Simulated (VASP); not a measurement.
Consider the following.

```
TiS2
1.0
    1.72996    -2.99637     0.00000
    1.72996     2.99637     0.00000
    0.00000     0.00000     5.88382
Ti S
1 2
Cartesian
  0.00000   0.00000   5.88382
  1.72996   0.99879   1.40956
  1.72996  -0.99879   4.47426
```

The numbers are results of SCAN meta-GGA, VASP's PBE PAW potentials (set 64) (plane waves; VASP 6.6.1), not measurements. Settings: 520 eV cut-off, 8×8×4 Γ-centred mesh, Gaussian smearing of 0.050 eV, potentials Ti_sv S.

### Question
The ions and cell shape at fixed volume are relaxed. Give the cell that the relaxation ends in.

### Answer

```
TiS2
1.0
    1.71487    -2.97024     0.00000
    1.71487     2.97024     0.00000
    0.00000     0.00000     5.98782
Ti S
1 2
Direct
  0.00000   0.00000   0.00000
  0.33333   0.66667   0.23326
  0.66667   0.33333   0.76674
```
Space group P-3m1 (164), at a tolerance of 0.03 Å.

### Question
How much energy does the relaxation gain?

### Answer
The energy (σ→0) changes by -5.0 meV/atom, in 8 ionic steps.

```tsv
step	E(σ→0) (eV)	max force (eV/Å)	pressure (GPa)	volume (Å³)
1	-39.7782	0.330	-2.80	61.00
2	-39.7868	0.154	-1.86	61.00
3	-39.7896	0.015	-1.15	61.00
4	-39.7899	0.040	-0.88	61.00
5	-39.7927	0.022	-0.56	61.00
6	-39.7933	0.011	-0.36	61.00
7	-39.7933	0.011	-0.35	61.00
8	-39.7933	0.000	-0.40	61.00
```

The compound is TiS2 in the 1T layered structure. This cell is one point of a volume scan, at 1.03 of the reference volume. Symmetry was kept, so distortions that lower it aren't found.
